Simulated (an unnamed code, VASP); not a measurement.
**Cross-check of Si22Ni5 (NiSi2/Si(111) contact) between VASP and the unnamed code**

One calculation is typed for both programs; each brings its own data sets. How far apart do they land? The structure shown is the start of the unnamed-code relaxation below; VASP solves that cell, so the two are compared at the walk's first step.

Method: plane waves, with VASP 6.6.1 beside it; PBE, in the unnamed code.

### 1. Starting point

The cell holds 27 atoms: 22 Si and 5 Ni. Its edges and angles: a = 3.840 Å, b = 3.840 Å, c = 35.356 Å, α = 90.0°, β = 90.0°, γ = 120.0°. The structure's axis is c.

### 2. The unnamed code: relaxation, PBE

The unnamed code runs on its default PAW (the set named soft_2) files.

The two programs are compared at the cell with which this relaxation starts, whose forces are those of its first step.

Contents of input.yaml:

```yaml
crystal:
  lattice:
    - [3.8402969286, 0.0, 0.0]
    - [-1.9201484643, 3.3257946983, 0.0]
    - [0.0, 0.0, 35.3555756893]
  atoms:
    - { symbol: Si, position: [0.666666667, 0.333333333, 0.0] }
    - { symbol: Ni, position: [0.0, 0.0, 0.0223493814] }
    - { symbol: Si, position: [0.333333333, 0.666666667, 0.0446987628] }
    - { symbol: Si, position: [0.0, 0.0, 0.0890480572] }
    - { symbol: Ni, position: [0.333333333, 0.666666667, 0.1113974386] }
    - { symbol: Si, position: [0.666666667, 0.333333333, 0.13374682] }
    - { symbol: Si, position: [0.333333333, 0.666666667, 0.1780961145] }
    - { symbol: Ni, position: [0.666666667, 0.333333333, 0.2004454959] }
    - { symbol: Si, position: [0.0, 0.0, 0.2227948773] }
    - { symbol: Si, position: [0.666666667, 0.333333333, 0.2671441717] }
    - { symbol: Ni, position: [0.0, 0.0, 0.2894935531] }
    - { symbol: Si, position: [0.333333333, 0.666666667, 0.3118429345] }
    - { symbol: Si, position: [0.0, 0.0, 0.3561922289] }
    - { symbol: Ni, position: [0.333333333, 0.666666667, 0.3785416103] }
    - { symbol: Si, position: [0.666666667, 0.333333333, 0.4008909917] }
    - { symbol: Si, position: [0.666666667, 0.333333333, 0.4676414251] }
    - { symbol: Si, position: [0.0, 0.0, 0.4898132414] }
    - { symbol: Si, position: [0.0, 0.0, 0.5563286902] }
    - { symbol: Si, position: [0.333333333, 0.666666667, 0.5785005064] }
    - { symbol: Si, position: [0.333333333, 0.666666667, 0.6450159552] }
    - { symbol: Si, position: [0.666666667, 0.333333333, 0.6671877715] }
    - { symbol: Si, position: [0.666666667, 0.333333333, 0.7337032203] }
    - { symbol: Si, position: [0.0, 0.0, 0.7558750365] }
    - { symbol: Si, position: [0.0, 0.0, 0.8223904853] }
    - { symbol: Si, position: [0.333333333, 0.666666667, 0.8445623016] }
    - { symbol: Si, position: [0.333333333, 0.666666667, 0.9110777503] }
    - { symbol: Si, position: [0.666666667, 0.333333333, 0.9332495666] }
hamiltonian:
  xc: pbe
kpoints:
  mp_grid: { grid: [10, 10, 1] }
scf:
  occupations: { method: fermi_dirac, width: 0.05 }
  convergence: { dr2_threshold: 1.0e-09 }
output:
  eigenvalues: true
  write_potential: true
  write_density: true
  volumetric_format: npy
  elf: true
relax:
  cell: { fix: [a, b, alpha, beta, gamma] }
  f_tol: 0.02
  max_steps: 60
checkpoint:
  write: pbe.run
  compress: false
  write_wavefunctions: false
```

Run with:

```bash
$ dft run input.yaml --threads 4 --pin off --max-ram 8192MiB --backend cpu --events-out ev --progress --plain --runs-dir out
```

Numbers of over 12 decimals in the logs are rounded to 6 here.

Log:

```text
Engine: dft, aarch64-unknown-linux-gnu
Pseudopotentials: kind: paw
Pseudopotential: Si, paw, valence charge 4, recommended cutoff 420 eV (normal), Si.paw
Pseudopotential: Ni, paw, valence charge 18, recommended cutoff 420 eV (normal), Ni.paw
Functional definition: PBE
  parameter kappa = 0.804
  parameter beta = 0.066725
  exchange = pbe_x(kappa = kappa, mu = beta*pi^2/3)
  correlation = pbe_c(beta = beta)
Crystal: 27 atoms, lattice volume = 451.563 Å³
Basis set: ecut = 420 eV, 8795 PW (Γ), exchange–correlation on 54×54×480 points (8 copies of the dense FFT grid, shifted against one another)
Bands: 116, of which v1, the nominal top of the filled ones, is band 89 counted from 1 (88 counted from 0)
Symmetry: 12 space group operations
Space group: P-3m1 (ITA 164), of the structure as read, at distance tolerance 7.7e-5 Å
k-points: 14 of 100
Non-local potential: Si, projectors of the file, l = 0: 2, l = 1: 2, l = 2: 2
Non-local potential: Ni, projectors of the file, l = 0: 3, l = 1: 2, l = 2: 3, l = 3: 1
PAW form: soft (Blöchl's): semilocal exchange-correlation on the pseudo side does not see the compensation charge
PAW one-centre angular grid: Si, 110 points (default); XC on 64 Gauss nodes
PAW one-centre angular grid: Ni, 590 points (default); XC on 64 Gauss nodes
Initial density: superposition of atomic densities (neutral atoms: chi_scale 0, normalization atom), corrected by the library's trained network
Initial wavefunctions: pseudopotential atomic-orbital guess
Functional: x = pbe(κ = 0.804, μ = 0.219515), c = pbe(β = 0.066725)
SCF iter   1: F=—  HF=-43191.053283 eV  |F-HF|=—  |Δ(HF+E_count)|=         —  Δρ=1.07e-2  dr2=2.71e0  ethr=1.77e-3  ⟨swp⟩=6.6  Hψ=7242  notcnv=0  defer=90
preconditioner: auto → Kerker (q_TF=auto, 2.336 Å⁻¹)  [metal: Δε(μ)=0.039 eV  Ē_g=7.315 eV  σ=0.050 eV  W_gap=0.19  n_scr=116 (ndim 8)  ℏωp=20.5 eV  f_vac=0.000  D(μ)=6.13/eV (n_scr^D=16)]
SCF iter   2: F=—  HF=-43191.013013 eV  |F-HF|=—  |Δ(HF+E_count)|=   4.03e-2  Δρ=3.45e-3  dr2=1.30e0  ethr=1.52e-3  ⟨swp⟩=2.0  Hψ=1953  notcnv=0  defer=116
SCF iter   3: F=—  HF=-43190.992015 eV  |F-HF|=—  |Δ(HF+E_count)|=   2.10e-2  Δρ=1.81e-3  dr2=5.68e-1  ethr=7.28e-4  ⟨swp⟩=1.0  Hψ=1418  notcnv=0  defer=162
SCF iter   4: F=—  HF=-43190.982188 eV  |F-HF|=—  |Δ(HF+E_count)|=   9.83e-3  Δρ=1.05e-3  dr2=1.70e-1  ethr=3.19e-4  ⟨swp⟩=2.0  Hψ=1503  notcnv=0  defer=187
SCF iter   5: F=—  HF=-43190.976789 eV  |F-HF|=—  |Δ(HF+E_count)|=   5.40e-3  Δρ=7.40e-4  dr2=6.42e-2  ethr=9.54e-5  ⟨swp⟩=1.4  Hψ=1463  notcnv=0  defer=196
SCF iter   6: F=—  HF=-43190.975551 eV  |F-HF|=—  |Δ(HF+E_count)|=   1.24e-3  Δρ=1.03e-3  dr2=4.21e-2  ethr=3.61e-5  ⟨swp⟩=1.3  Hψ=1588  notcnv=0  defer=196
SCF iter   7: F=—  HF=-43190.973906 eV  |F-HF|=—  |Δ(HF+E_count)|=   1.64e-3  Δρ=6.41e-4  dr2=1.45e-2  ethr=2.37e-5  ⟨swp⟩=1.5  Hψ=1476  notcnv=0  defer=194
SCF iter   8: F=—  HF=-43190.973363 eV  |F-HF|=—  |Δ(HF+E_count)|=   5.43e-4  Δρ=4.21e-4  dr2=7.49e-3  ethr=8.13e-6  ⟨swp⟩=1.0  Hψ=1647  notcnv=0  defer=194
SCF iter   9: F=—  HF=-43190.972811 eV  |F-HF|=—  |Δ(HF+E_count)|=   5.52e-4  Δρ=1.08e-4  dr2=1.42e-3  ethr=4.21e-6  ⟨swp⟩=1.7  Hψ=1510  notcnv=0  defer=194
SCF iter  10: F=—  HF=-43190.972702 eV  |F-HF|=—  |Δ(HF+E_count)|=   1.09e-4  Δρ=5.58e-5  dr2=1.90e-4  ethr=8.00e-7  ⟨swp⟩=1.9  Hψ=1558  notcnv=0  defer=194
SCF iter  11: F=—  HF=-43190.972673 eV  |F-HF|=—  |Δ(HF+E_count)|=   2.88e-5  Δρ=4.54e-5  dr2=3.49e-5  ethr=1.07e-7  ⟨swp⟩=2.0  Hψ=1605  notcnv=0  defer=194
SCF iter  12: F=—  HF=-43190.972635 eV  |F-HF|=—  |Δ(HF+E_count)|=   3.87e-5  Δρ=1.42e-5  dr2=4.88e-6  ethr=1.96e-8  ⟨swp⟩=2.1  Hψ=1784  notcnv=0  defer=194
SCF iter  13: F=—  HF=-43190.972723 eV  |F-HF|=—  |Δ(HF+E_count)|=   8.86e-5  Δρ=1.10e-5  dr2=1.15e-6  ethr=2.74e-9  ⟨swp⟩=2.1  Hψ=2210  notcnv=0  defer=196
SCF iter  14: F=—  HF=-43190.972723 eV  |F-HF|=—  |Δ(HF+E_count)|=   9.99e-8  Δρ=9.45e-6  dr2=4.05e-7  ethr=6.46e-10  ⟨swp⟩=2.0  Hψ=2434  notcnv=0  defer=196
SCF iter  15: F=—  HF=-43190.972723 eV  |F-HF|=—  |Δ(HF+E_count)|=   3.91e-8  Δρ=5.39e-6  dr2=1.61e-7  ethr=2.28e-10  ⟨swp⟩=2.0  Hψ=2041  notcnv=0  defer=196
SCF iter  16: F=—  HF=-43190.972723 eV  |F-HF|=—  |Δ(HF+E_count)|=   1.56e-9  Δρ=4.10e-6  dr2=7.03e-8  ethr=9.03e-11  ⟨swp⟩=2.0  Hψ=1854  notcnv=0  defer=196
SCF iter  17: F=—  HF=-43190.972723 eV  |F-HF|=—  |Δ(HF+E_count)|=   4.65e-9  Δρ=6.38e-7  dr2=3.29e-9  ethr=3.95e-11  ⟨swp⟩=2.1  Hψ=1817  notcnv=0  defer=196
SCF iter  18: F=-43190.972723 eV  HF=-43190.972723 eV  |F-HF|=3.27e-10  |Δ(HF+E_count)|=  3.27e-10  Δρ=2.00e-7  dr2=2.97e-10  ethr=1.00e-12  ⟨swp⟩=16.9  Hψ=11208  notcnv=0
SCF 1 converged in 18 iterations: F = -43190.972723 eV  dr2 = 2.97e-10
  greatest PAW one-centre occupation: 1.000 electrons in one spin orbital (limit 2), on the Ni atom at site 13 (counted from 0), in its partial waves of l = 1
[...]
atom   3  Si     0.00000000     0.00000000    -0.00100677
  atom   4  Si    -0.00000000    -0.00000000    -0.00896172
  atom   5  Ni     0.00000000     0.00000000     0.00297667
  atom   6  Si     0.00000000     0.00000000     0.00156915
  atom   7  Si    -0.00000000    -0.00000000    -0.00049304
  atom   8  Ni     0.00000000     0.00000000     0.00000000
  atom   9  Si     0.00000000     0.00000000     0.00049304
  atom  10  Si     0.00000000    -0.00000000    -0.00156915
  atom  11  Ni     0.00000000    -0.00000000    -0.00297667
  atom  12  Si    -0.00000000     0.00000000     0.00896172
  atom  13  Si    -0.00000000    -0.00000000     0.00100677
  atom  14  Ni     0.00000000     0.00000000    -0.00029894
  atom  15  Si     0.00000000    -0.00000000    -0.00357219
  atom  16  Si     0.00000000    -0.00000000    -0.00080282
  atom  17  Si    -0.00000000     0.00000000     0.00007871
  atom  18  Si     0.00000000    -0.00000000    -0.00133560
  atom  19  Si    -0.00000000     0.00000000     0.00185554
  atom  20  Si    -0.00000000    -0.00000000    -0.00047800
  atom  21  Si    -0.00000000     0.00000000     0.00049755
  atom  22  Si     0.00000000    -0.00000000    -0.00049755
  atom  23  Si    -0.00000000     0.00000000     0.00047800
  atom  24  Si     0.00000000    -0.00000000    -0.00185554
  atom  25  Si     0.00000000     0.00000000     0.00133560
  atom  26  Si    -0.00000000    -0.00000000    -0.00007871
  atom  27  Si    -0.00000000     0.00000000     0.00080282
  max |Σ_I F_I| component: 8.33e-17 eV/Å
--- Stress (GPa, compression-positive) ---
        0.720635       0.000000      -0.000000
        0.000000       0.720635      -0.000000
       -0.000000      -0.000000       0.002856
  P = ⅓ Tr σ = 0.4814 GPa (4.814 kbar)
--- Band table (eV; the first three rows and the last of 14) ---
  k-point 0: bands = [... 85 lower, 9.4285, 10.0577, 10.0577, 10.1533, 10.3850, 10.3894, 10.5567, 10.6146, ... 23 higher]
  k-point 1: bands = [... 85 lower, 9.2466, 9.6248, 9.7027, 9.9060, 10.0434, 10.1270, 10.4502, 10.4796, ... 23 higher]
  k-point 2: bands = [... 85 lower, 8.3289, 8.8877, 9.0413, 9.2966, 9.4450, 9.5467, 9.8759, 10.2819, ... 23 higher]
  k-point 13: bands = [... 85 lower, 6.9610, 7.2214, 7.3018, 7.9838, 8.0637, 9.8807, 9.9924, 10.3157, ... 23 higher]
--- Relaxed structure (5 steps of the walk, 5 accepted, 1 SCFs on fresh bases) ---
  F+E_penalty+E_count = -43191.16741965 eV   max|allowed force component| = 8.962e-3 eV/Å   (the final SCF, on the basis selected at the relaxed cell)
  cell:  # Å, volume = 450.9440 Å³
    - [3.840297, 0, 0]
    - [-1.920148, 3.325795, 0]
    - [0, 0, 35.307126]
  atoms:
    - { symbol: Si, position: [0.666667, 0.333333, 0.00268689] }
    - { symbol: Ni, position: [2.5305185571895425e-18, 0, 0.026063] }
    - { symbol: Si, position: [0.333333, 0.666667, 0.043109] }
    - { symbol: Si, position: [8.54344698562331e-19, 0, 0.090302] }
    - { symbol: Ni, position: [0.333333, 0.666667, 0.112042] }
    - { symbol: Si, position: [0.666667, 0.333333, 0.133538] }
    - { symbol: Si, position: [0.333333, 0.666667, 0.178376] }
    - { symbol: Ni, position: [0.666667, 0.333333, 0.200445] }
    - { symbol: Si, position: [-1.9091908469112644e-19, 0, 0.222515] }
    - { symbol: Si, position: [0.666667, 0.333333, 0.267353] }
    - { symbol: Ni, position: [-4.39215372355222e-19, 0, 0.288849] }
    - { symbol: Si, position: [0.333333, 0.666667, 0.310589] }
    - { symbol: Si, position: [1.0833507434472792e-18, 0, 0.357782] }
    - { symbol: Ni, position: [0.333333, 0.666667, 0.374828] }
    - { symbol: Si, position: [0.666667, 0.333333, 0.398204] }
    - { symbol: Si, position: [0.666667, 0.333333, 0.464995] }
    - { symbol: Si, position: [-1.6563567046530342e-18, 0, 0.487382] }
    - { symbol: Si, position: [-1.2044042452918616e-18, 0, 0.554561] }
    - { symbol: Si, position: [0.333333, 0.666667, 0.577173] }
    - { symbol: Si, position: [0.333333, 0.666667, 0.644268] }
    - { symbol: Si, position: [0.666667, 0.333333, 0.666902] }
    - { symbol: Si, position: [0.666667, 0.333333, 0.733989] }
    - { symbol: Si, position: [5.096579237205589e-19, 0, 0.756623] }
    - { symbol: Si, position: [9.047709584163858e-19, 0, 0.823718] }
    - { symbol: Si, position: [0.333333, 0.666667, 0.846330] }
    - { symbol: Si, position: [0.333333, 0.666667, 0.913509] }
    - { symbol: Si, position: [0.666667, 0.333333, 0.935896] }
```

Run time: 2.6 min. Hardware: 4 threads of Arm Neoverse V1, shared host; peak memory 1.8 GiB.

(Part 1 of 2 ends here.)

[Lines on the potential files, build, host, timing and source positions are cut from VASP's logs without a mark.]

[Logs are printed without paths, hosts, clocks, repeated set-up lines and the standing remarks that a program may print on its own settings, such as how far it seeks lower states.]

[Hosts, paths, dates, database ids (printed as entryN), source tags and the programs' standing remarks are cut or masked in the printed files.]

[VASP runs that did not converge can be left out without a line of their own.]
